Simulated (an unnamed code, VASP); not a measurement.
# PtSeS in two plane-wave programs, part 2 of 2

One calculation is typed for both programs; each brings its own data sets. How far apart do they land? The cell is taken from a series of runs on this material, whose earlier steps may have relaxed, scaled, displaced or heated it; both programs get it as it stands.

VASP 6.6.1 and the unnamed code.

So far: Starting point; VASP: zone-centre phonons, PBEsol.

## (3) the unnamed code: zone-centre phonons, PBEsol

Level of this step: the unnamed code beside VASP: Kohn-Sham DFT, plane waves, PBEsol (unnamed code).

The unnamed code runs on its PAW soft_1 files.

The same cell, functional and mesh now go to the unnamed code, which takes its cutoff from its data sets.

The input, input.yaml:

```yaml
crystal:
  lattice:
    - [3.7967807438, 0.0, 0.0]
    - [-1.8983903719, 3.2881085768, 0.0]
    - [0.0, 0.0, 30.0]
  atoms:
    - { symbol: Pt, position: [0.0, 0.0, 0.3334944682] }
    - { symbol: S, position: [0.3333333333, 0.6666666667, 0.3700912732] }
    - { symbol: Se, position: [0.6666666667, 0.3333333333, 0.2930809254] }
  periodic: [true, true, false]
kpoints:
  mp_grid: { grid: [9, 9, 1] }
hamiltonian:
  xc: pbesol
  pseudopotentials: { kind: paw, paw: { folder: soft_1 }, xc_functional: pbe }
scf:
  occupations: { method: fixed }
output:
  eigenvalues: true
phonons:
  method: dfpt
```

Command:

```console
$ dft run input.yaml --threads 4 --pin off --max-ram 16384MiB --backend cpu --events-out ev --progress --plain --runs-dir out
```

Numbers of over 12 decimals in the logs are rounded to 6 here.

What it wrote:

```text
Engine: dft, aarch64-unknown-linux-gnu
Pseudopotentials: kind: paw
Pseudopotential: Pt, paw, valence charge 18, recommended cutoff 420 eV (normal), soft_1/Pt.paw
Pseudopotential: S, paw, valence charge 6, recommended cutoff 420 eV (normal), soft_1/S.paw
Pseudopotential: Se, paw, valence charge 16, recommended cutoff 420 eV (normal), soft_1/Se.paw
Functional definition: PBEsol
  exchange = pbesol_x
  correlation = pbesol_c
Crystal: 3 atoms, lattice volume = 374.527 Å³
Basis set: ecut = 420 eV, 7301 PW (Γ), exchange–correlation on 54×54×432 points (8 copies of the dense FFT grid, shifted against one another)
Bands: 24, of which v1, the nominal top of the filled ones, is band 20 counted from 1 (19 counted from 0)
Symmetry: 6 space group operations
k-points: 25 of 81 (irreducible under 2 space group operations, time reversal used)
Non-local potential: Pt, projectors of the file, l = 0: 3, l = 1: 2, l = 2: 2, l = 3: 1
Non-local potential: S, projectors of the file, l = 0: 2, l = 1: 2, l = 2: 1
Non-local potential: Se, projectors of the file, l = 0: 2, l = 1: 2, l = 2: 3, l = 3: 1
PAW form: soft (Blöchl's): semilocal exchange-correlation on the pseudo side does not see the compensation charge
PAW frozen core: Pt, regenerated for the run's functional, and the local potential with it (the file was generated under x = pbe(κ = 0.804, μ = 0.219515), c = pbe(β = 0.066725))
PAW frozen core: S, regenerated for the run's functional, and the local potential with it (the file was generated under x = pbe(κ = 0.804, μ = 0.219515), c = pbe(β = 0.066725))
PAW frozen core: Se, regenerated for the run's functional, and the local potential with it (the file was generated under x = pbe(κ = 0.804, μ = 0.219515), c = pbe(β = 0.066725))
PAW one-centre angular grid: Pt, 590 points (default); XC on 64 Gauss nodes
PAW one-centre angular grid: S, 110 points (default); XC on 64 Gauss nodes
PAW one-centre angular grid: Se, 590 points (default); XC on 64 Gauss nodes
Initial density: superposition of atomic densities (neutral atoms: chi_scale 0, normalization atom)
Initial wavefunctions: pseudopotential atomic-orbital guess
Functional: x = pbesol(κ = 0.804, μ = 0.123457), c = pbesol(β = 0.046)
SCF iter   1: F=—  HF=-18696.572580 eV  |F-HF|=—  |Δ(HF+E_count)|=         —  Δρ=3.62e-2  dr2=5.98e0  ethr=3.10e-3  ⟨swp⟩=7.4  Hψ=3109  notcnv=0  defer=49
preconditioner: auto → none  [insulator: Δε(μ)=1.643 eV  Ē_g=8.821 eV  n_scr=16 (ndim 8)  ℏωp=9.0 eV  f_vac=0.797  ε∞_Penn≈2.0]
SCF iter   2: F=—  HF=-18697.899743 eV  |F-HF|=—  |Δ(HF+E_count)|=    1.33e0  Δρ=4.03e-2  dr2=1.48e1  ethr=3.10e-3  ⟨swp⟩=5.0  Hψ=1980  notcnv=0  defer=50  recentre
SCF iter   3: F=—  HF=-18695.685283 eV  |F-HF|=—  |Δ(HF+E_count)|=    2.21e0  Δρ=1.29e-2  dr2=2.16e0  ethr=3.10e-3  ⟨swp⟩=5.2  Hψ=1810  notcnv=0  defer=50
SCF iter   4: F=—  HF=-18695.460279 eV  |F-HF|=—  |Δ(HF+E_count)|=   2.25e-1  Δρ=9.41e-3  dr2=1.24e-1  ethr=3.10e-3  ⟨swp⟩=4.0  Hψ=1197  notcnv=0  defer=50
SCF iter   5: F=—  HF=-18695.453502 eV  |F-HF|=—  |Δ(HF+E_count)|=   6.78e-3  Δρ=2.69e-3  dr2=2.23e-1  ethr=3.09e-4  ⟨swp⟩=3.6  Hψ=1227  notcnv=0  defer=50
SCF iter   6: F=—  HF=-18695.431031 eV  |F-HF|=—  |Δ(HF+E_count)|=   2.25e-2  Δρ=6.84e-4  dr2=1.64e-3  ethr=3.09e-4  ⟨swp⟩=3.4  Hψ=804  notcnv=0  defer=50
SCF iter   7: F=—  HF=-18695.431573 eV  |F-HF|=—  |Δ(HF+E_count)|=   5.42e-4  Δρ=3.16e-4  dr2=5.40e-4  ethr=4.10e-6  ⟨swp⟩=4.1  Hψ=1619  notcnv=0  defer=50
SCF iter   8: F=—  HF=-18695.431457 eV  |F-HF|=—  |Δ(HF+E_count)|=   1.16e-4  Δρ=1.69e-4  dr2=1.29e-4  ethr=1.35e-6  ⟨swp⟩=1.6  Hψ=724  notcnv=0  defer=50
SCF iter   9: F=—  HF=-18695.431442 eV  |F-HF|=—  |Δ(HF+E_count)|=   1.42e-5  Δρ=5.87e-5  dr2=1.88e-5  ethr=3.22e-7  ⟨swp⟩=3.0  Hψ=1296  notcnv=0  defer=50
SCF iter  10: F=—  HF=-18695.431451 eV  |F-HF|=—  |Δ(HF+E_count)|=   8.04e-6  Δρ=2.44e-5  dr2=3.43e-6  ethr=4.70e-8  ⟨swp⟩=3.6  Hψ=1362  notcnv=0  defer=50
SCF iter  11: F=—  HF=-18695.431548 eV  |F-HF|=—  |Δ(HF+E_count)|=   9.80e-5  Δρ=6.01e-6  dr2=2.35e-7  ethr=8.57e-9  ⟨swp⟩=3.1  Hψ=1279  notcnv=0  defer=50
SCF iter  12: F=—  HF=-18695.431548 eV  |F-HF|=—  |Δ(HF+E_count)|=   3.76e-8  Δρ=1.52e-6  dr2=8.96e-9  ethr=5.87e-10  ⟨swp⟩=3.4  Hψ=1097  notcnv=0  defer=50
SCF iter  13: F=—  HF=-18695.431548 eV  |F-HF|=—  |Δ(HF+E_count)|=   2.79e-9  Δρ=3.30e-7  dr2=9.94e-10  ethr=2.24e-11  ⟨swp⟩=3.0  Hψ=1314  notcnv=0  defer=50
SCF iter  14: F=—  HF=-18695.431548 eV  |F-HF|=—  |Δ(HF+E_count)|=  6.95e-10  Δρ=1.02e-7  dr2=4.22e-10  ethr=2.49e-12  ⟨swp⟩=3.4  Hψ=1249  notcnv=0  defer=50
SCF iter  15: F=-18695.431548 eV  HF=-18695.431548 eV  |F-HF|=4.73e-11  |Δ(HF+E_count)|=  2.18e-11  Δρ=3.17e-8  dr2=6.44e-12  ethr=1.00e-12  ⟨swp⟩=22.4  Hψ=6324  notcnv=0
SCF 1 converged in 15 iterations: F = -18695.431548 eV  dr2 = 6.44e-12
  greatest PAW one-centre occupation: 1.000 electrons in one spin orbital (limit 2), on the Pt atom at site 0 (counted from 0), in its partial waves of l = 0
DFPT response loops at Γ: preconditioner auto → none (the input reference at scf.mixing.eps_inf says where Resta's filter doesn't serve); β = 0.50; Broyden in place of MSR1
SCF converged after 15 iterations
Free energy (F): -18695.431548 eV
Harris-Foulkes:  -18695.431548 eV  (|F-HF|=4.73e-11)
Internal energy: -18695.431548 eV  (E = F + TS)
E sigma→0 (E₀):  -18695.431548 eV
Fermi energy:    -5.924107 eV
--- Per-component energies (eV) ---
  E_band       = -1333.567031
  E_kinetic    = 808.183617
  E_local      = -79171.936798  (includes V_loc(G=0)·N_el)
  E_nonlocal   = -111.274074
  E_hartree    = 39050.906333
  E_xc         = -401.482883
  E_vxc        = -441.005017  (∫ρ·V_xc dr)
  E_paw        = -12024.356126  (= ΣΔE_a)
  E_vpaw       = -519.348163  (= ΣTr[D̂ρ^β])
  E_aug_tail   = 0.000742  (compensation charges beyond the density's cutoff)
  E_ewald      = 33153.170209
  E_core_change = 1.357432  (= ΣΔE_core)
  E_smearing   = -0.000000  (= −TS)
  E_closure    = 0.000000  (closes the sum)
  Σ components = -18695.431548   (vs F -18695.431548, Δ=0.00e0)
--- Band table (eV; the first three rows and the last of 25) ---
  k-point 0: bands = [... 16 lower, -6.9224, -6.5201, -6.4674, -6.4674, -3.1379, -3.1379, -1.3676, -0.5786]
  k-point 1: bands = [... 16 lower, -7.5282, -6.4706, -6.4227, -6.1467, -3.8105, -3.3146, -0.9744, -0.1875]
  k-point 2: bands = [... 16 lower, -8.1016, -6.6971, -6.5226, -5.9241, -4.6734, -3.5030, -0.3984, -0.1938]
  k-point 24: bands = [... 16 lower, -8.4344, -7.5700, -7.3469, -6.1904, -4.2736, -4.0579, 0.0469, 0.8607]
--- Phonons (Γ-DFPT): 6 representative perturbations + reference, on 25 of 81 k-points (Σ response iterations 31) ---
  k mesh reduced under 2 symmetry operations, with k and −k counted as one. Each operation leaves every solved perturbation unchanged. A smaller set is not used because it would not reduce the number of displacements times k-points to solve
  ASR residual: 8.760e-5 → 0.000e0 eV/Å²; symmetrization residual: 4.205e-5 eV/Å²
  ASR residual per site (eV/Å²): 8.76e-5 4.14e-5 1.25e-5
  Γ frequencies (cm⁻¹): 0.00 0.00 0.00 196.59 196.59 214.99 258.99 258.99 297.23
  non-analytic LO–TO correction: not included (Born effective charges unavailable; polar crystals: no LO–TO splitting at Γ)
```

Run time: 51 s. Hardware: 4 threads of Arm Neoverse V2, shared host; peak memory 1.3 GiB.

In the SCF lines HF is the Harris–Foulkes energy and dr2 the Hartree energy of the density residual, in eV; the loop may stop once dr2 is under the threshold and the program's other checks hold. Hψ counts applications of the Hamiltonian.

## (4) Comparison

Known differences besides the potentials themselves: fixed occupations in the unnamed code, narrow Gaussian smearing in VASP; the unnamed code cuts the interaction across the vacuum, VASP repeats the sheet without a dipole correction; the data sets hold 40 valence electrons in the unnamed code (on its PAW soft_1 files) and 22 in VASP; the cutoff is 420 eV in the unnamed code and 500 eV in VASP; the unnamed code makes its cores anew for this functional, VASP keeps those of its PBE data sets. Total energies have different zeros and are not compared.

The two programs side by side:

| quantity | unnamed code | VASP | difference |
| --- | --- | --- | --- |
| optical mode 1 to 2 (cm⁻¹) | 196.6 | 197.2 | -0.32 % |
| optical mode 3 (cm⁻¹) | 215.0 | 215.7 | -0.33 % |
| optical mode 4 to 5 (cm⁻¹) | 259.0 | 258.7 | +0.12 % |
| optical mode 6 (cm⁻¹) | 297.2 | 297.6 | -0.11 % |

Modes are paired by rising frequency, not by their patterns, so a pair may set unlike modes beside each other; they are those without the splitting of longitudinal modes. Where the cell holds vacuum, a pressure given here is an average over it and none of the material.

## (5) Outcome

```
r.m.s. difference of the optical zone-centre modes, each program's sorted by frequency (zone-centre phonons, PBEsol) : 0.52 cm⁻¹
```

What this shows: The r.m.s. difference of the optical zone-centre modes, each program's sorted by frequency is 0.52 cm⁻¹ (zone-centre phonons, PBEsol). The data sets hold unlike numbers of valence electrons (40 in the unnamed code and 22 in VASP), so part of the differences may come from the potentials. Such differences can come from data sets, numerical settings and the points named under the comparisons, not from the functional's error against experiment.

[Lines on the potential files, build, host, timing and source positions are cut from VASP's logs without a mark.]

[Logs are printed without paths, hosts, clocks, repeated set-up lines and the standing remarks that a program may print on its own settings, such as how far it seeks lower states.]

[Hosts, paths, dates, database ids (printed as entryN), source tags and the programs' standing remarks are cut or masked in the printed files.]

[VASP runs that did not converge can be left out without a line of their own.]
